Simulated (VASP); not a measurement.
Method: PBE GGA, VASP's PBE PAW potentials (set 64) (plane waves; VASP 6.6.1).

VASP input:

File POSCAR:
```
HgSe(110) slab
1
    6.2704467616    -0.0000000000    -0.0000000000
   -0.0000000000     4.4338751894     0.0000000000
    0.0000000000     0.0000000000    33.2053539968
Hg Se
8 8
Direct
  0.0000000000   0.0000000000   0.7336760000
  0.5000000000   0.5000000000   0.6669110000
  0.0000000000   0.0000000000   0.6001470000
  0.5000000000   0.5000000000   0.5333820000
  0.0000000000   0.0000000000   0.4666180000
  0.5000000000   0.5000000000   0.3998530000
  0.0000000000   0.0000000000   0.3330890000
  0.5000000000   0.5000000000   0.2663240000
  0.2500000000   0.0000000000   0.6669110000
  0.7500000000   0.5000000000   0.7336760000
  0.2500000000   0.0000000000   0.5333820000
  0.7500000000   0.5000000000   0.6001470000
  0.2500000000   0.0000000000   0.3998530000
  0.7500000000   0.5000000000   0.4666180000
  0.2500000000   0.0000000000   0.2663240000
  0.7500000000   0.5000000000   0.3330890000
```

### KPOINTS
```
Automatic mesh
0
Gamma
3 5 1
0 0 0
```

INCAR:
```
ALGO = Normal
DIPOL = 0.5 0.5 0.5
EDIFF = 1E-5
EDIFFG = -0.03
ENCUT = 400
GGA = PE
IBRION = 2
IDIPOL = 3
ISIF = 2
ISMEAR = 0
LASPH = .True.
LCHARG = .False.
LDIPOL = .True.
LMAXMIX = 6
LREAL = .False.
LWAVE = .True.
NELM = 100
NELMIN = 4
NSW = 50
PREC = Normal
SIGMA = 0.05
SYSTEM = HgSe(110) slab
```

POTCAR, in this order: Hg Se (PBE.64 set). Program: vasp_std.

Unless said otherwise, spin-orbit coupling is left out, though it shifts the bands of the heavy elements here.

Task: Estimate the energy per atom (σ→0), band gap (on the k-mesh).

Result: 
```
Item                              Result
------------------------  --------------
energy per atom (σ→0)     -2.014 eV/atom
band gap (on the k-mesh)         0.07 eV
```

File OSZICAR:
```
...
  21 F= -.32216858E+02 E0= -.32215712E+02  d E =-.203112E-02
       N       E                     dE             d eps       ncg     rms          rms(c)
DAV:   1    -0.322158902903E+02    0.96495E-03   -0.60574E+00  1032   0.741E+00    0.224E-01
DAV:   2    -0.322181201116E+02   -0.22298E-02   -0.24126E-02  1152   0.539E-01    0.122E-01
DAV:   3    -0.322180724061E+02    0.47706E-04   -0.38890E-04  1162   0.670E-02    0.816E-02
DAV:   4    -0.322180521287E+02    0.20277E-04   -0.14289E-04  1152   0.374E-02    0.264E-02
DAV:   5    -0.322180541086E+02   -0.19799E-05   -0.19225E-05   768   0.151E-02
  22 F= -.32218054E+02 E0= -.32216914E+02  d E =-.119598E-02
```

The cell is a thin slab with vacuum, built from HgSe (zinc blende): (110) face.
